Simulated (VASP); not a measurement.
VASP runs on LiI (space group Fm-3m) share one base input (PBE GGA, plane waves, VASP's PBE PAW potentials (set 64)) and change the settings named in each case.

**KPOINTS**
```
Automatic mesh
0
Gamma
8 8 8
0 0 0
```

**POSCAR**
```
LiI
1
    0.0000000000     2.9817880000     2.9817880000
    2.9817880000     0.0000000000     2.9817880000
    2.9817880000     2.9817880000     0.0000000000
Li I
1 1
Direct
  0.0000000000   0.0000000000   0.0000000000
  0.5000000000   0.5000000000   0.5000000000
```

**INCAR**
```
NELM = 100
ENCUT = 400   # plane-wave cut-off (eV)
EDIFF = 1E-6   # SCF stop (eV)
ISMEAR = -1
SYSTEM = LiI
LCHARG = .FALSE.
SIGMA = 0.05
LASPH = .TRUE.   # aspherical one-centre terms
PREC = Accurate
GGA = PE
LMAXMIX = 4   # l cut-off of mixed one-centre charges
ALGO = Normal   # blocked Davidson
LREAL = .FALSE.   # projection in real space or not
ISIF = 2   # forces and stress, cell fixed
LWAVE = .FALSE.
```

POTCAR, in this order: Li_sv I (PBE.64 set). Program: vasp_std.

| change | E(σ→0) (eV/atom) | pressure (GPa) |
|---|---|---|
| base run | -2.9372 | -0.03 |
| GGA_COMPAT = .FALSE., LNONCOLLINEAR = .TRUE., LSORBIT = .TRUE., MAGMOM = 0.0 0.0 0.0 0.0 0.0 0.0, program vasp_ncl | -2.9980 | [?] |
| GGA removed, GGA_COMPAT = .FALSE., LNONCOLLINEAR = .TRUE., LSORBIT = .TRUE., MAGMOM = 0.0 0.0 0.0 0.0 0.0 0.0, POTCAR Li_sv I (LDA.64 set), program vasp_ncl | -3.3556 | [?] |
| KPOINTS 1×1×1 Γ-centred mesh | 0.8742 | 34.23 |
| KPOINTS 2×2×2 Γ-centred mesh | -2.5477 | 5.18 |
| KPOINTS 3×3×3 Γ-centred mesh | -2.8863 | 0.93 |
| KPOINTS 4×4×4 Γ-centred mesh | -2.9287 | 0.18 |
| KPOINTS 5×5×5 Γ-centred mesh | -2.9359 | 0.03 |
| KPOINTS 7×7×7 Γ-centred mesh | -2.9373 | -0.02 |
| KPOINTS 9×9×9 Γ-centred mesh | -2.9374 | -0.02 |
| KPOINTS 11×11×11 Γ-centred mesh | -2.9373 | -0.03 |
| KPOINTS 13×13×13 Γ-centred mesh | -2.9374 | -0.02 |
| KPOINTS 15×15×15 Γ-centred mesh | -2.9373 | -0.02 |

Task: What belongs in the gaps?

Result: 
- GGA_COMPAT = .FALSE., LNONCOLLINEAR = .TRUE., LSORBIT = .TRUE., MAGMOM = 0.0 0.0 0.0 0.0 0.0 0.0, program vasp_ncl, pressure (GPa): 0.01
- GGA removed, GGA_COMPAT = .FALSE., LNONCOLLINEAR = .TRUE., LSORBIT = .TRUE., MAGMOM = 0.0 0.0 0.0 0.0 0.0 0.0, POTCAR Li_sv I (LDA.64 set), program vasp_ncl, pressure (GPa): -2.29

Energies of different potentials or functionals have different zeros.  Unless said otherwise, spin-orbit coupling is left out, though it shifts the bands of the heavy elements here. At 400 eV the pressure can carry a Pulay error.

Left out are runs that ran out of time, are held back, or changed the cell or the kind of run, fixed moments of cells without a moment, rows past the twelfth, gaps on odd meshes, pressures of charged cells and columns that move by less than the noise.

The structure comes from a computed database's LiI entry; how it stands against other phases isn't given here. The cell was not relaxed at this level, its lattice was scaled by up to 2.5 %.
